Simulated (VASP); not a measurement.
Method: PBE GGA with D3 dispersion (zero damping), VASP's PBE PAW potentials (set 64) (plane waves; VASP).

VASP ran on this input.

**KPOINTS**
```
Regular mesh
0
gamma
 8 8 8
0 0 0
```

INCAR:
```
SYSTEM = EuO
PREC = Accurate
ENCUT = 520
EDIFF = 1E-6
NELM = 100
ALGO = Normal
LREAL = .FALSE.
LASPH = .TRUE.
ISMEAR = 0
SIGMA = 0.05
GGA = PE
IVDW = 11
LMAXMIX = 6
LWAVE = .FALSE.
LCHARG = .FALSE.
IBRION = 2
ISIF = 3
NSW = 60
EDIFFG = -0.01
```

**POSCAR**
```
EuO
1
    0.0000000000     2.5700000000     2.5700000000
    2.5700000000     0.0000000000     2.5700000000
    2.5700000000     2.5700000000     0.0000000000
Eu O
1 1
Direct
  0.0000000000   0.0000000000   0.0000000000
  0.5000000000   0.5000000000   0.5000000000
```

POTCAR, in this order: Eu_2 O (PBE.64 set). Program: vasp_std.

The run wrote:

### OUTCAR
```
 ion  position               nearest neighbor table
   1  0.000  0.000  0.000-   2 2.57   2 2.57   2 2.57   2 2.57   2 2.57   2 2.57
   2  0.500  0.500  0.500-   1 2.57   1 2.57   1 2.57   1 2.57   1 2.57   1 2.57
  LATTYP: Found a face centered cubic cell.
 ALAT       =     5.1400000000
 Subroutine PRICEL returns:
 Original cell was already a primitive cell.
 Subroutine GETGRP returns: Found 48 space group operations
The static configuration has the point symmetry O_h .
The dynamic configuration has the point symmetry O_h .
 Subroutine INISYM returns: Found 48 space group operations
 Subroutine IBZKPT returns following result:
 Found     29 irreducible k-points:

 Following reciprocal coordinates:
            Coordinates               Weight
  0.000000  0.000000  0.000000      1.000000
  0.125000  0.000000  0.000000      8.000000
  0.250000  0.000000  0.000000      8.000000
  0.375000  0.000000  0.000000      8.000000
  0.500000  0.000000  0.000000      4.000000
  0.125000  0.125000  0.000000      6.000000
  0.250000  0.125000  0.000000     24.000000
  0.375000  0.125000  0.000000     24.000000
  0.500000  0.125000  0.000000     24.000000
 -0.375000  0.125000  0.000000     24.000000
 -0.250000  0.125000  0.000000     24.000000
 -0.125000  0.125000  0.000000     12.000000
  0.250000  0.250000  0.000000      6.000000
  0.375000  0.250000  0.000000     24.000000
  0.500000  0.250000  0.000000     24.000000
 -0.375000  0.250000  0.000000     24.000000
 -0.250000  0.250000  0.000000     12.000000
  0.375000  0.375000  0.000000      6.000000
  0.500000  0.375000  0.000000     24.000000
 -0.375000  0.375000  0.000000     12.000000
  0.500000  0.500000  0.000000      3.000000
  0.375000  0.250000  0.125000     24.000000
  0.500000  0.250000  0.125000     48.000000
 -0.375000  0.250000  0.125000     24.000000
...
```

OSZICAR:
```
       N       E                     dE             d eps       ncg     rms          rms(c)
DAV:   1     0.101662522890E+03    0.10166E+03   -0.63639E+03   654   0.121E+03
DAV:   2    -0.480578843477E+01   -0.10647E+03   -0.10032E+03   973   0.345E+02
DAV:   3    -0.149020969857E+02   -0.10096E+02   -0.99806E+01   998   0.100E+02
DAV:   4    -0.150564180915E+02   -0.15432E+00   -0.15396E+00  1002   0.112E+01
DAV:   5    -0.150575643444E+02   -0.11463E-02   -0.11459E-02   956   0.833E-01    0.137E+01
DAV:   6    -0.132538345953E+02    0.18037E+01   -0.13899E+01  1000   0.286E+01    0.141E+01
DAV:   7    -0.131250886152E+02    0.12875E+00   -0.71460E-01  1000   0.756E+00    0.834E+00
DAV:   8    -0.131325321400E+02   -0.74435E-02   -0.85221E-02   976   0.397E+00    0.675E-01
DAV:   9    -0.131321303749E+02    0.40177E-03   -0.29809E-03   843   0.580E-01    0.104E-01
DAV:  10    -0.131326433879E+02   -0.51301E-03   -0.65059E-04   941   0.289E-01    0.953E-02
DAV:  11    -0.131326694154E+02   -0.26028E-04   -0.65885E-05  1002   0.104E-01    0.293E-02
DAV:  12    -0.131326748230E+02   -0.54076E-05   -0.94895E-06   724   0.278E-02    0.215E-03
DAV:  13    -0.131326749394E+02   -0.11637E-06   -0.13901E-07   555   0.456E-03
   1 F= -.13536938E+02 E0= -.13536938E+02  d E =-.135369E+02
       N       E                     dE             d eps       ncg     rms          rms(c)
DAV:   1    -0.155383397303E+02   -0.24057E+01   -0.47443E+01   857   0.761E+01    0.173E+01
DAV:   2    -0.136139636537E+02    0.19244E+01   -0.13278E+01   946   0.284E+01    0.331E+00
DAV:   3    -0.132661742217E+02    0.34779E+00   -0.11325E+00   985   0.126E+01    0.293E+00
DAV:   4    -0.131549842406E+02    0.11119E+00   -0.25745E-01   971   0.785E+00    0.163E+00
DAV:   5    -0.131535964917E+02    0.13877E-02   -0.51087E-02   974   0.211E+00    0.353E-01
DAV:   6    -0.131521481875E+02    0.14483E-02   -0.10663E-02  1010   0.112E+00    0.551E-02
DAV:   7    -0.131521692038E+02   -0.21016E-04   -0.21997E-04   760   0.163E-01    0.278E-02
DAV:   8    -0.131521723231E+02   -0.31193E-05   -0.12858E-05   944   0.393E-02    0.101E-02
DAV:   9    -0.131521714757E+02    0.84739E-06   -0.84603E-07   397   0.870E-03
   2 F= -.13661720E+02 E0= -.13661720E+02  d E =-.124782E+00
       N       E                     dE             d eps       ncg     rms          rms(c)
DAV:   1    -0.134058045521E+02   -0.25363E+00   -0.37354E+00   877   0.208E+01    0.495E+00
DAV:   2    -0.132486697954E+02    0.15713E+00   -0.10003E+00   930   0.811E+00    0.996E-01
DAV:   3    -0.132238031204E+02    0.24867E-01   -0.97573E-02   960   0.370E+00    0.104E+00
DAV:   4    -0.132150822700E+02    0.87209E-02   -0.20109E-02   964   0.202E+00    0.381E-01
DAV:   5    -0.132150296694E+02    0.52601E-04   -0.74158E-04   832   0.278E-01    0.103E-01
DAV:   6    -0.132150224228E+02    0.72466E-05   -0.53169E-05   987   0.897E-02    0.130E-02
DAV:   7    -0.132150225695E+02   -0.14674E-06   -0.50783E-06   918   0.230E-02
   3 F= -.13691701E+02 E0= -.13691701E+02  d E =-.154763E+00
```

OUTCAR:
```
------------------------ aborting loop because EDIFF is reached ----------------------------------------
 Edisp (eV)   -0.47668
  FORCE on cell =-STRESS in cart. coord.  units (eV):
  Direction    XX          YY          ZZ          XY          YZ          ZX
  --------------------------------------------------------------------------------------
  Total       0.00592     0.00592     0.00592     0.00000     0.00000     0.00000
  in kB       0.31651     0.31651     0.31651     0.00000     0.00000     0.00000
  external pressure =        0.32 kB  Pullay stress =        0.00 kB
  volume of cell :       29.98
      direct lattice vectors                 reciprocal lattice vectors
    -0.000000000  2.465581501  2.465581501    -0.202791917  0.202791917  0.202791917
     2.465581501  0.000000000  2.465581501     0.202791917 -0.202791917  0.202791917
     2.465581501  2.465581501 -0.000000000     0.202791917  0.202791917 -0.202791917
  FREE ENERGIE OF THE ION-ELECTRON SYSTEM (eV)
  ---------------------------------------------------
  free  energy   TOTEN  =       -13.6917007836 eV

  energy  without entropy=      -13.6917007836  energy(sigma->0) =      -13.69170078

 reached required accuracy - stopping structural energy minimisation
```
(Selected blocks of OUTCAR.)

### CONTCAR
```
EuO
   1.00000000000000
    -0.0000000000000000    2.4655815010144058    2.4655815010144058
     2.4655815010144058    0.0000000000000000    2.4655815010144058
     2.4655815010144058    2.4655815010144058   -0.0000000000000000
  Eu              O
     1     1
Direct
     0.0000000000000000    0.0000000000000000    0.0000000000000000
     0.5000000000000000    0.5000000000000000    0.5000000000000000
```

The 4f electrons are frozen in the core of the lanthanide potential, so 4f levels, which can set the real gap, and their magnetism are missing. Energy and stress use the plane-wave basis of the starting cell.

The compound is EuO in the rock salt structure. This run relaxes it. Symmetry was kept, so distortions that lower it aren't found.
